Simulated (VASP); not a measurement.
```
Na2S
1.0
    0.00000     3.26132     3.26132
    3.26132     0.00000     3.26132
    3.26132     3.26132     0.00000
Na S
2 1
Direct
  0.25000   0.25000   0.25000
  0.75000   0.75000   0.75000
  0.00000   0.00000   0.00000
```

Computed with optB88-vdW, VASP's PBE PAW potentials (set 64) (plane waves; VASP). Numerical set-up: 520 eV cut-off, 7×7×7 Γ-centred mesh, tetrahedra with Blöchl corrections, potentials Na_pv S.

Question: Tabulate the total density of states (states/eV per cell) against energy (eV; zero at the valence-band maximum or, without a gap, the Fermi level).

Answer: 
(E (eV), DOS (states/eV)): (-9.97, 4.96); (-9.73, 0.00); (-9.37, 0.00); (-9.13, 0.00); (-8.89, 0.00); (-8.65, 0.00); (-8.29, 0.00); (-8.05, 0.00); (-7.81, 0.00); (-7.57, 0.00); (-7.21, 0.00); (-6.97, 0.00); (-6.73, 0.00); (-6.49, 0.00); (-6.13, 0.00); (-5.89, 0.00); (-5.65, 0.00); (-5.41, 0.00); (-5.05, 0.00); (-4.81, 0.00); (-4.57, 0.00); (-4.33, 0.00); (-3.97, 0.00); (-3.73, 0.00); (-3.49, 0.00); (-3.25, 0.00); (-2.89, 0.00); (-2.65, 0.00); (-2.41, 0.00); (-2.17, 0.00); (-1.81, 0.00); (-1.57, 0.63); (-1.33, 7.07); (-1.09, 1.36); (-0.73, 2.63); (-0.49, 4.38); (-0.25, 7.48); (-0.01, 1.26); (0.35, 0.00); (0.59, 0.00); (0.83, 0.00); (1.07, 0.00); (1.43, 0.00); (1.67, 0.00); (1.91, 0.00); (2.15, 0.00); (2.51, 0.00); (2.75, 0.02); (2.99, 0.06); (3.23, 0.11); (3.59, 0.19); (3.83, 0.25); (4.07, 0.61); (4.31, 1.23); (4.67, 1.48); (4.91, 1.99); (5.15, 1.65); (5.39, 0.05); (5.75, 0.00); (5.99, 1.32)
Within 2 eV below the valence-band maximum the largest weight inside VASP's projection spheres is S p.

The compound is Na2S in the antifluorite structure. It was relaxed first.
